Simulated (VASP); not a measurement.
Calculation: PBEsol GGA, VASP's PBE PAW potentials (set 64) (plane waves; VASP).

Input for VASP

INCAR:
```
SYSTEM = MnAs
PREC = Accurate
ENCUT = 300
EDIFF = 1E-6
NELM = 100
ALGO = Normal
LREAL = .FALSE.
LASPH = .TRUE.
ISMEAR = -1
SIGMA = 0.1
GGA = PS
LMAXMIX = 4
LWAVE = .FALSE.
LCHARG = .FALSE.
ISIF = 2
ISPIN = 2
MAGMOM = 3.5 3.5 0.0 0.0
LORBIT = 11
```

KPOINTS:
```
Automatic mesh
0
Gamma
1 1 1
0 0 0
```

File POSCAR:
```
MnAs
11.40
  0.1631578947  -0.2825977193   0.0000000000
  0.1631578947   0.2825977193   0.0000000000
  0.0000000000   0.0000000000   0.5000000000
Mn As
2 2
Cartesian
  0.0000000000   0.0000000000   0.2500000000
  0.0000000000   0.0000000000   0.0000000000
  0.1631578947   0.0941994282   0.1250000000
  0.1631578947  -0.0941994282   0.3750000000
```

POTCAR, in this order: Mn_pv As (PBE.64 set). Program: vasp_std.

Output

### OSZICAR
```
       N       E                     dE             d eps       ncg     rms          rms(c)
DAV:   1     0.271156558186E+03    0.27116E+03   -0.15197E+04   112   0.103E+03
DAV:   2    -0.839712737938E+01   -0.27955E+03   -0.27255E+03   120   0.335E+02
DAV:   3    -0.209313310347E+02   -0.12534E+02   -0.11124E+02   118   0.774E+01
DAV:   4    -0.212259480463E+02   -0.29462E+00   -0.29126E+00   112   0.106E+01
DAV:   5    -0.212307332478E+02   -0.47852E-02   -0.47831E-02   114   0.160E+00    0.194E+01
DAV:   6    -0.367882305508E+02   -0.15557E+02   -0.11162E+02   106   0.601E+01    0.404E+01
DAV:   7    -0.202980748229E+02    0.16490E+02   -0.44150E+01   108   0.477E+01    0.958E+00
DAV:   8    -0.203295400078E+02   -0.31465E-01   -0.12308E+00   114   0.631E+00    0.458E+00
DAV:   9    -0.203253787856E+02    0.41612E-02   -0.55313E-01   114   0.317E+00    0.257E+00
DAV:  10    -0.203490610089E+02   -0.23682E-01   -0.13519E-01   112   0.180E+00    0.233E+00
DAV:  11    -0.203351455614E+02    0.13915E-01   -0.65101E-02   106   0.168E+00    0.104E+00
DAV:  12    -0.203324286825E+02    0.27169E-02   -0.15149E-02   106   0.704E-01    0.587E-01
DAV:  13    -0.203334089185E+02   -0.98024E-03   -0.50093E-03   104   0.456E-01    0.302E-01
DAV:  14    -0.203342034825E+02   -0.79456E-03   -0.58894E-04   106   0.174E-01    0.146E-01
DAV:  15    -0.203344290298E+02   -0.22555E-03   -0.42717E-04   106   0.160E-01    0.171E-01
DAV:  16    -0.203345024414E+02   -0.73412E-04   -0.35373E-04   106   0.110E-01    0.606E-02
DAV:  17    -0.203345517889E+02   -0.49348E-04   -0.69708E-05   104   0.431E-02    0.402E-02
DAV:  18    -0.203345586552E+02   -0.68663E-05   -0.86683E-05   106   0.477E-02    0.110E-02
DAV:  19    -0.203345619835E+02   -0.33283E-05   -0.50098E-06   108   0.136E-02    0.105E-02
DAV:  20    -0.203345629135E+02   -0.93000E-06   -0.15069E-06    84   0.590E-03
   1 F= -.20334563E+02 E0= -.20200018E+02  d E =-.269089E+00  mag=     4.4963
```

### OUTCAR
```
------------------------ aborting loop because EDIFF is reached ----------------------------------------
  FORCE on cell =-STRESS in cart. coord.  units (eV):
  Direction    XX          YY          ZZ          XY          YZ          ZX
  --------------------------------------------------------------------------------------
  Total        1.4401363      1.4401358    -21.9499195      0.0000000      0.0000000      0.0000000
  in kB       33.7771400     33.7771295   -514.8162115      0.0000000      0.0000000      0.0000000
  external PRESSURE =    -149.0873140 kB  Pullay stress =       0.0000000 kB
  volume of cell :       68.31
      direct lattice vectors                 reciprocal lattice vectors
     1.860000000 -3.221614000  0.000000000     0.268817204 -0.155201709  0.000000000
     1.860000000  3.221614000  0.000000000     0.268817204  0.155201709  0.000000000
     0.000000000  0.000000000  5.700000000     0.000000000  0.000000000  0.175438596
 POSITION                                       TOTAL-FORCE (eV/Angst)
 -----------------------------------------------------------------------------------
      0.00000      0.00000      2.85000        -0.000000      0.000000      0.000000
      0.00000      0.00000      0.00000        -0.000000      0.000000      0.000000
      1.86000      1.07387      1.42500        -0.000000     -0.000000      0.000000
      1.86000     -1.07387      4.27500         0.000000      0.000000     -0.000000
 -----------------------------------------------------------------------------------
    total drift:                               -0.000000     -0.000000      0.000000
  FREE ENERGIE OF THE ION-ELECTRON SYSTEM (eV)
  ---------------------------------------------------
  free  energy   TOTEN  =       -20.3345629135 eV

  energy  without entropy=      -20.0654738160  energy(sigma->0) =      -20.20001836

 total charge

# of ion       s       p       d       tot
------------------------------------------
    1        0.227   6.082   5.534  11.844
    2        0.227   6.082   5.534  11.844
    3        1.111   1.496   0.112   2.719
    4        1.111   1.496   0.112   2.719
--------------------------------------------------
tot          2.677  15.156  11.293  29.126

 magnetization (x)

# of ion       s       p       d       tot
------------------------------------------
    1       -0.001   0.065   1.103   1.166
    2       -0.001   0.065   1.103   1.166
    3        0.015   0.606   0.008   0.629
    4        0.015   0.606   0.008   0.629
--------------------------------------------------
tot          0.028   1.342   2.221   3.590
```
(Selected blocks of OUTCAR.)

At this cut-off the stress carries a Pulay error, which pulls relaxed volumes low. The moments were started parallel, and other spin orders were not tried in this run.

The structure is a typed MnAs crystal. The cell was not relaxed at this level. The k-mesh is coarse (spacing up to 1.95 per Å, 2π included), so the numbers may not be converged in it. The run is one of a series of settings (KPOINTS 1×1×1 Γ-centred mesh against the base run), some of them coarse on purpose.
